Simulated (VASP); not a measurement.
The input files of a VASP run:

**POSCAR**
```
Fe
1
   -1.4636851399     1.4636967328     1.4637263838
    1.4636926513    -1.4636877369     1.4637010648
    1.4636774018     1.4637165383    -1.4636764738
Fe
1
Direct
  0.0000000000   0.0000000000   0.0000000000
```

### INCAR
```
SYSTEM = Fe
PREC = Accurate
ENCUT = 400
EDIFF = 1E-6
NELM = 100
ALGO = Normal
LREAL = .FALSE.
LASPH = .TRUE.
ISMEAR = 1
SIGMA = 0.1
GGA = PE
LMAXMIX = 4
ISPIN = 2
MAGMOM = 2.5
LORBIT = 10
LWAVE = .FALSE.
LCHARG = .FALSE.
ISIF = 2
```

**KPOINTS**
```
Automatic mesh
0
Gamma
13 13 13
0 0 0
```

POTCAR, in this order: Fe (PBE.64 set). Program: vasp_std.

Output

standard output:
```
 POSCAR found type information on POSCAR Fe
 POSCAR found :  1 types and       1 ions
 Reading from existing POTCAR
 Reading from existing POTCAR

 -----------------------------------------------------------------------------
|                                                                             |
|           W    W    AA    RRRRR   N    N  II  N    N   GGGG   !!!           |
|           W    W   A  A   R    R  NN   N  II  NN   N  G    G  !!!           |
|           W    W  A    A  R    R  N N  N  II  N N  N  G       !!!           |
|           W WW W  AAAAAA  RRRRR   N  N N  II  N  N N  G  GGG   !            |
|           WW  WW  A    A  R   R   N   NN  II  N   NN  G    G                |
|           W    W  A    A  R    R  N    N  II  N    N   GGGG   !!!           |
|                                                                             |
|     Inconsistent Bravais lattice types found for crystalline and            |
|     reciprocal lattice:                                                     |
|                                                                             |
|        Crystalline: base-centered monoclinic                                |
|        Reciprocal : body-centered orthorhombic                              |
|                    (instead of base-centered monoclinic)                    |
|                                                                             |
|     In most cases this is due to inaccuracies in the specification of       |
|     the crytalline lattice vectors.                                         |
|                                                                             |
|     Suggested SOLUTIONS:                                                    |
|      ) Refine the lattice parameters of your structure,                     |
|      ) and/or try changing SYMPREC.                                         |
|                                                                             |
 -----------------------------------------------------------------------------

 LDA part: xc-table for (Slater+PW92), standard interpolation
 POSCAR, INCAR and KPOINTS ok, starting setup
 WAVECAR not read
 entering main loop
       N       E                     dE             d eps       ncg     rms          rms(c)
DAV:   1     0.123465813607E+02    0.12347E+02   -0.34890E+03 22486   0.860E+02
DAV:   2    -0.895249561590E+01   -0.21299E+02   -0.19891E+02 21558   0.116E+02
DAV:   3    -0.919746647978E+01   -0.24497E+00   -0.24438E+00 23786   0.171E+01
DAV:   4    -0.919866412261E+01   -0.11976E-02   -0.11976E-02 23242   0.113E+00
DAV:   5    -0.919867614875E+01   -0.12026E-04   -0.12026E-04 23031   0.100E-01    0.104E+01
DAV:   6    -0.831953415514E+01    0.87914E+00   -0.15717E+01 22616   0.609E+01    0.684E+00
DAV:   7    -0.818472675139E+01    0.13481E+00   -0.14362E+00 22561   0.176E+01    0.344E+00
DAV:   8    -0.818349933986E+01    0.12274E-02   -0.17270E-02 25551   0.107E+00    0.150E+00
DAV:   9    -0.817962772612E+01    0.38716E-02   -0.22465E-02 27107   0.134E+00    0.567E-01
DAV:  10    -0.817951889413E+01    0.10883E-03   -0.14858E-03 22556   0.616E-01    0.243E-01
DAV:  11    -0.817953560968E+01   -0.16716E-04   -0.22826E-04 23767   0.226E-01    0.528E-02
DAV:  12    -0.817956904647E+01   -0.33437E-04   -0.64907E-05 22428   0.103E-01    0.120E-02
DAV:  13    -0.817957143796E+01   -0.23915E-05   -0.54977E-06 19270   0.237E-02    0.136E-02
DAV:  14    -0.817957237252E+01   -0.93457E-06   -0.81620E-07 10833   0.936E-03
   1 F= -.81795724E+01 E0= -.81793632E+01  d E =-.627585E-03  mag=     2.4625
```

OUTCAR:
```
------------------------ aborting loop because EDIFF is reached ----------------------------------------
  FORCE on cell =-STRESS in cart. coord.  units (eV):
  Direction    XX          YY          ZZ          XY          YZ          ZX
  --------------------------------------------------------------------------------------
  Total       -1.0167025     -1.0168474     -1.0168572     -0.0000115     -0.0000172     -0.0000131
  in kB     -129.8633694   -129.8818725   -129.8831306     -0.0014659     -0.0022024     -0.0016689
  external PRESSURE =    -129.8761242 kB  Pullay stress =       0.0000000 kB
  volume of cell :       12.54
      direct lattice vectors                 reciprocal lattice vectors
    -1.463685140  1.463696733  1.463726384    -0.000006230  0.341592682  0.341595802
     1.463692651 -1.463687737  1.463701065     0.341600680 -0.000004921  0.341595975
     1.463677402  1.463716538 -1.463676474     0.341600188  0.341599409 -0.000001926
 POSITION                                       TOTAL-FORCE (eV/Angst)
 -----------------------------------------------------------------------------------
      0.00000      0.00000      0.00000         0.000000      0.000000     -0.000000
 -----------------------------------------------------------------------------------
    total drift:                                0.000000      0.000000      0.000000
  FREE ENERGIE OF THE ION-ELECTRON SYSTEM (eV)
  ---------------------------------------------------
  free  energy   TOTEN  =        -8.1795723725 eV

  energy  without entropy=       -8.1789447873  energy(sigma->0) =       -8.17936318

 total charge

# of ion       s       p       d       tot
------------------------------------------
    1        0.448   0.458   6.174   7.081

 magnetization (x)

# of ion       s       p       d       tot
------------------------------------------
    1       -0.014  -0.055   2.551   2.482
```
(Selected blocks of OUTCAR.)

### Question
Read the log: what went wrong, and how is it fixed?

### Answer
The cause: the lattice vectors carry noise near SYMPREC. The run ends without an error. Against the sound run, the energy per atom (σ→0) hardly moves; the pressure is 0.16 GPa lower, which is too much for so small a strain and more likely left over from self-consistency at this EDIFF; the cell moment is nearly the same. To mend it, correct POSCAR.
POSCAR:
```
Fe
1
   -1.4637000000     1.4637000000     1.4637000000
    1.4637000000    -1.4637000000     1.4637000000
    1.4637000000     1.4637000000    -1.4637000000
Fe
1
Direct
  0.0000000000   0.0000000000   0.0000000000
```
The mended run (PBE GGA, plane waves, VASP's PBE PAW potentials (set 64)) converges, and its OSZICAR ends with
```
   1 F= -.81795765E+01 E0= -.81793689E+01  d E =-.623027E-03  mag=     2.4626
```

The compound is Fe in the bcc structure. The cell was not relaxed at this level.
